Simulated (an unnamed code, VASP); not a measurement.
# Cross-check of GeF2 between VASP and the unnamed code

Aim: how closely do two programs agree when they are given the same cell, functional and k mesh? The cell is taken from a series of runs on this material, whose earlier steps may have relaxed, scaled, displaced or heated it; both programs get it as it stands.

Main program and level: unnamed code; plane waves, with VASP 6.6.1 beside it; PBE.

**1. The starting structure**

The cell holds 3 atoms: 1 Ge and 2 F. Its edges and angles: a = 3.773 Å, b = 3.773 Å, c = 27.600 Å, α = 90.0°, β = 90.0°, γ = 120.0°. Vacuum lies along c.

**2. The unnamed code: zone-centre phonons, PBE**

The unnamed code runs on its PAW soft_1 files.

Second derivatives magnify differences that forces hide, and they need a tight electronic threshold.

File input.yaml:

```yaml
crystal:
  lattice:
    - [3.7728403663, 0.0, 0.0]
    - [-1.8864201831, 3.2673756016, 0.0]
    - [0.0, 0.0, 27.6]
  atoms:
    - { symbol: Ge, position: [0.0, 0.0, 0.3623188406] }
    - { symbol: F, position: [0.3333333333, 0.6666666667, 0.3932886331] }
    - { symbol: F, position: [0.6666666667, 0.3333333333, 0.3313490481] }
  periodic: [true, true, false]
kpoints:
  mp_grid: { grid: [9, 9, 1] }
hamiltonian:
  xc: pbe
  pseudopotentials: { kind: paw, paw: { folder: soft_1 } }
scf:
  occupations: { method: fixed }
output:
  eigenvalues: true
phonons:
  method: dfpt
```

Run with:

```console
dft run input.yaml --threads 4 --pin off --max-ram 16384MiB --backend cpu --events-out ev --progress --plain --runs-dir out
```

Numbers of over 12 decimals in the logs are rounded to 6 here.

The log of the run:

```text
Warning: crystal.symmetry: narrowed to the stabiliser of the run's FFT grids — unitary ops 12 → 6. A phonons.method: dfpt run fills in the rows of the dynamical matrix that it does not solve by its symmetry operations, which is exact only for operations that map its FFT grids onto themselves: filled in by any other, the frequencies could depend on the order in which like atoms are typed, or, by more than the grids' own error, on where the crystal sits among the grids' points. Excluded: 6 operations. The run can therefore solve more perturbations, solve them on more k-points, or both, and cost more. [rest of the remark cut]
Engine: dft, aarch64-unknown-linux-gnu
Pseudopotentials: kind: paw
Pseudopotential: Ge, paw, valence charge 14, recommended cutoff 420 eV (normal), soft_1/Ge.paw
Pseudopotential: F, paw, valence charge 7, recommended cutoff 420 eV (normal), soft_1/F.paw
Functional definition: PBE
  parameter kappa = 0.804
  parameter beta = 0.066725
  exchange = pbe_x(kappa = kappa, mu = beta*pi^2/3)
  correlation = pbe_c(beta = beta)
Crystal: 3 atoms, lattice volume = 340.233 Å³
Basis set: ecut = 420 eV, 6681 PW (Γ), exchange–correlation on 54×54×384 points (8 copies of the dense FFT grid, shifted against one another)
Bands: 18, of which v1, the nominal top of the filled ones, is band 14 counted from 1 (13 counted from 0)
Symmetry: 12 space group operations
k-points: 25 of 81 (irreducible under 2 space group operations, time reversal used)
Non-local potential: Ge, projectors of the file, l = 0: 2, l = 1: 2, l = 2: 3, l = 3: 1
Non-local potential: F, projectors of the file, l = 0: 2, l = 1: 2, l = 2: 1
PAW form: soft (Blöchl's): semilocal exchange-correlation on the pseudo side does not see the compensation charge
PAW one-centre angular grid: Ge, 590 points (default); XC on 64 Gauss nodes
PAW one-centre angular grid: F, 110 points (default); XC on 64 Gauss nodes
Initial density: superposition of atomic densities (neutral atoms: chi_scale 0, normalization atom)
Initial wavefunctions: pseudopotential atomic-orbital guess
Functional: x = pbe(κ = 0.804, μ = 0.219515), c = pbe(β = 0.066725)
SCF iter   1: F=—  HF=-5913.643595 eV  |F-HF|=—  |Δ(HF+E_count)|=         —  Δρ=4.33e-2  dr2=6.62e0  ethr=3.10e-3  ⟨swp⟩=5.1  Hψ=1941  notcnv=0  defer=47
preconditioner: auto → none  [insulator: Δε(μ)=4.168 eV  Ē_g=19.829 eV  n_scr=14 (ndim 8)  ℏωp=10.7 eV  f_vac=0.821  ε∞_Penn≈1.3]
SCF iter   2: F=—  HF=-5912.341264 eV  |F-HF|=—  |Δ(HF+E_count)|=    1.30e0  Δρ=3.95e-2  dr2=2.80e0  ethr=3.10e-3  ⟨swp⟩=4.0  Hψ=1221  notcnv=0  defer=48
SCF iter   3: F=—  HF=-5911.671785 eV  |F-HF|=—  |Δ(HF+E_count)|=   6.69e-1  Δρ=5.72e-3  dr2=1.30e-1  ethr=3.10e-3  ⟨swp⟩=2.6  Hψ=977  notcnv=0  defer=40
SCF iter   4: F=—  HF=-5911.651739 eV  |F-HF|=—  |Δ(HF+E_count)|=   2.00e-2  Δρ=4.11e-3  dr2=5.03e-2  ethr=4.65e-4  ⟨swp⟩=4.2  Hψ=1134  notcnv=0  defer=49
SCF iter   5: F=—  HF=-5911.639293 eV  |F-HF|=—  |Δ(HF+E_count)|=   1.24e-2  Δρ=1.17e-3  dr2=3.72e-3  ethr=1.80e-4  ⟨swp⟩=2.7  Hψ=666  notcnv=0  defer=48
SCF iter   6: F=—  HF=-5911.638431 eV  |F-HF|=—  |Δ(HF+E_count)|=   8.62e-4  Δρ=2.81e-4  dr2=2.64e-4  ethr=1.33e-5  ⟨swp⟩=3.0  Hψ=786  notcnv=0  defer=49
SCF iter   7: F=—  HF=-5911.638372 eV  |F-HF|=—  |Δ(HF+E_count)|=   5.85e-5  Δρ=6.63e-5  dr2=1.55e-5  ethr=9.43e-7  ⟨swp⟩=2.6  Hψ=726  notcnv=0  defer=48
SCF iter   8: F=—  HF=-5911.638368 eV  |F-HF|=—  |Δ(HF+E_count)|=   3.84e-6  Δρ=1.20e-5  dr2=3.84e-7  ethr=5.54e-8  ⟨swp⟩=2.2  Hψ=668  notcnv=0  defer=45
SCF iter   9: F=—  HF=-5911.638422 eV  |F-HF|=—  |Δ(HF+E_count)|=   5.38e-5  Δρ=2.80e-6  dr2=1.68e-8  ethr=1.37e-9  ⟨swp⟩=2.5  Hψ=810  notcnv=0  defer=43
SCF iter  10: F=—  HF=-5911.638422 eV  |F-HF|=—  |Δ(HF+E_count)|=   3.59e-9  Δρ=2.40e-7  dr2=1.97e-10  ethr=6.01e-11  ⟨swp⟩=2.2  Hψ=810  notcnv=0  defer=43
SCF iter  11: F=-5911.638422 eV  HF=-5911.638422 eV  |F-HF|=4.27e-11  |Δ(HF+E_count)|=   1.78e-9  Δρ=3.35e-8  dr2=1.26e-12  ethr=1.00e-12  ⟨swp⟩=14.4  Hψ=3470  notcnv=0
SCF 1 converged in 11 iterations: F = -5911.638422 eV  dr2 = 1.26e-12
  greatest PAW one-centre occupation: 0.999 electrons in one spin orbital (limit 2), on the Ge atom at site 0 (counted from 0), in its partial waves of l = 2
DFPT response loops at Γ: preconditioner auto → none (the input reference at scf.mixing.eps_inf says where Resta's filter doesn't serve); β = 0.50; Broyden in place of MSR1
SCF converged after 11 iterations
Free energy (F): -5911.638422 eV
Harris-Foulkes:  -5911.638422 eV  (|F-HF|=4.27e-11)
Internal energy: -5911.638422 eV  (E = F + TS)
E sigma→0 (E₀):  -5911.638422 eV
Fermi energy:    -6.908480 eV
--- Per-component energies (eV) ---
  E_band       = -558.225562
  E_kinetic    = 481.022306
  E_local      = -38109.758260  (includes V_loc(G=0)·N_el)
  E_nonlocal   = 382.606684
  E_hartree    = 18682.367623
  E_xc         = -224.991056
  E_vxc        = -260.889924  (∫ρ·V_xc dr)
  E_paw        = -2411.065946  (= ΣΔE_a)
  E_vpaw       = -415.942966  (= ΣTr[D̂ρ^β])
  E_aug_tail   = 0.001389  (compensation charges beyond the density's cutoff)
  E_ewald      = 15288.178838
  E_smearing   = -0.000000  (= −TS)
  E_closure    = -0.000000  (closes the sum)
  Σ components = -5911.638422   (vs F -5911.638422, Δ=0.00e0)
--- Band table (eV; the first three rows and the last of 25) ---
  k-point 0: bands = [... 10 lower, -9.7372, -9.7372, -9.1536, -8.7541, -4.0192, -0.6786, -0.6786, -0.4064]
  k-point 1: bands = [... 10 lower, -9.5931, -9.5774, -9.0626, -8.5128, -3.8823, -1.0501 (-1.0501°), -0.5690, -0.1212]
  k-point 2: bands = [... 10 lower, -9.4746, -9.4215, -8.9563, -7.9730, -3.5428, -1.5037, -0.2943, 0.3979]
  k-point 24: bands = [... 10 lower, -9.6409, -9.1286, -8.9293, -7.2299, -2.8155, -1.6708, -0.1713, 1.6266]
  ° read free of the cell's end (the report's vacuum.weakly_bound_levels)
--- Phonons (Γ-DFPT): 6 representative perturbations + reference, on 25 of 81 k-points (Σ response iterations 27) ---
  ASR residual: 4.372e-5 → 0.000e0 eV/Å²; symmetrization residual: 6.290e-6 eV/Å²
  The last average, over the group as it would stand without the narrowing to the FFT grids, took up to 1.947e-6 eV/Å² of the zone centre's force constants
  ASR residual per site (eV/Å²): 4.37e-5 3.01e-5 2.96e-5
  Γ frequencies (cm⁻¹): -199.03 -199.03 0.00 0.00 0.00 212.61 212.61 229.75 242.50
  non-analytic LO–TO correction: not included (Born effective charges unavailable; polar crystals: no LO–TO splitting at Γ)
```

The job ended after 31 s (4 threads of Arm Neoverse V1, shared host; peak memory 1 GiB).

Reading the cycles: dr2 is the Hartree energy of the density residual (eV), the measure of convergence; HF is the Harris–Foulkes estimate of the energy, which meets the free energy F at convergence.

(Part 1 of 2 ends here.)

[Lines on the potential files, build, host, timing and source positions are cut from VASP's logs without a mark.]

[Logs are printed without paths, hosts, clocks, repeated set-up lines and the standing remarks that a program may print on its own settings, such as how far it seeks lower states.]

[Hosts, paths, dates, database ids (printed as entryN), source tags and the programs' standing remarks are cut or masked in the printed files.]

[VASP runs that did not converge can be left out without a line of their own.]
